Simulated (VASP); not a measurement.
Computed with optB88-vdW, VASP's PBE PAW potentials (set 64) (plane waves; VASP 6.6.1).

The input files of a VASP run:

KPOINTS:
```
k-points along high-symmetry lines
15
Line-mode
Reciprocal
  0.000000   0.000000   0.000000 ! GAMMA
  0.500000   0.000000   0.500000 ! X

  0.500000   0.000000   0.500000 ! X
  0.625000   0.250000   0.625000 ! U

  0.375000   0.375000   0.750000 ! K
  0.000000   0.000000   0.000000 ! GAMMA

  0.000000   0.000000   0.000000 ! GAMMA
  0.500000   0.500000   0.500000 ! L

  0.500000   0.500000   0.500000 ! L
  0.500000   0.250000   0.750000 ! W

  0.500000   0.250000   0.750000 ! W
  0.500000   0.000000   0.500000 ! X
```

### INCAR
```
SYSTEM = Au
PREC = Accurate; ENCUT = 520; LREAL = .FALSE.
LASPH = .TRUE.; ICHARG = 11
EDIFF = 1E-7; NELM = 100; ALGO = Normal
LMAXMIX = 6
ISMEAR = 0; SIGMA = 0.05
GGA = BO; LUSE_VDW = .TRUE.; AGGAC = 0.0
PARAM1 = 0.1833333333; PARAM2 = 0.22
LWAVE = .FALSE.; LCHARG = .FALSE.; LORBIT = 11
```

POSCAR:
```
Au
1.0
  0.0000000000   2.0797415631   2.0797415631
  2.0797415631   0.0000000000   2.0797415631
  2.0797415631   2.0797415631   0.0000000000
Au
1
Cartesian
  0.0000000000   0.0000000000   0.0000000000
```

POTCAR, in this order: Au (PBE.64 set). Program: vasp_std. Read from the step before: CHGCAR.

The run wrote:

**OSZICAR**
```
       N       E                     dE             d eps       ncg     rms          rms(c)
DAV:   1     0.482800380311E+02    0.48280E+02   -0.58173E+03  1780   0.107E+03
DAV:   2    -0.327794961896E+00   -0.48608E+02   -0.43711E+02  1706   0.196E+02
DAV:   3    -0.757854510754E+00   -0.43006E+00   -0.42945E+00  1941   0.191E+01
DAV:   4    -0.759069143095E+00   -0.12146E-02   -0.12146E-02  1814   0.107E+00
DAV:   5    -0.759078254748E+00   -0.91117E-05   -0.91124E-05  1938   0.883E-02
DAV:   6    -0.759078343436E+00   -0.88688E-07   -0.89498E-07  1843   0.795E-03
   1 F= -.75907834E+00 E0= -.75880914E+00  d E =-.538408E-03
```

**OUTCAR**
```
 val. band max:        9.4367156428   @ k =   0.5000   0.4286   0.5714

 cond. band min:       9.4757200887   @ k =   0.2946   0.2946   0.5893



 k-point     1 :       0.0000    0.0000    0.0000
  band No.  band energies     occupation
      1      -0.7734      2.00000
      2       4.0611      2.00000
      3       4.0611      2.00000
      4       4.0611      2.00000
      5       5.4312      2.00000
      6       5.4312      2.00000
      7      23.3204      0.00000
      8      26.8146      0.00000
      9      26.8146      0.00000

 k-point     2 :       0.0357    0.0000    0.0357
  band No.  band energies     occupation
      1      -0.7166      2.00000
      2       4.0334      2.00000
      3       4.0858      2.00000
      4       4.0858      2.00000
      5       5.4015      2.00000
      6       5.4433      2.00000
      7      23.3847      0.00000
      8      26.6118      0.00000
      9      26.7656      0.00000

 k-point     3 :       0.0714    0.0000    0.0714
  band No.  band energies     occupation
      1      -0.5473      2.00000
      2       3.9527      2.00000
      3       4.1594      2.00000
      4       4.1594      2.00000
      5       5.3153      2.00000
      6       5.4793      2.00000
      7      23.5735      0.00000
      8      26.1470      0.00000
      9      26.5933      0.00000

 k-point     4 :       0.1071    0.0000    0.1071
  band No.  band energies     occupation
      1      -0.2703      2.00000
      2       3.8252      2.00000
      3       4.2808      2.00000
      4       4.2808      2.00000
      5       5.1818      2.00000
      6       5.5376      2.00000
      7      23.8743      0.00000
      8      25.6344      0.00000
      9      26.2356      0.00000

 k-point     5 :       0.1429    0.0000    0.1429
  band No.  band energies     occupation
      1       0.1053      2.00000
      2       3.6604      2.00000
      3       4.4481      2.00000
      4       4.4481      2.00000
...
```

The density is held fixed in this step, so its total energy and stress have no physical meaning. Unless said otherwise, spin-orbit coupling is left out, though it shifts the bands of the heavy elements here.

The crystal is Au in the fcc structure, a metal: the "val. band max" and "cond. band min" in the log are only the highest filled and lowest empty states among the sampled k-points, and their distance is no band gap. It was relaxed first, which changed the volume by +6 %.
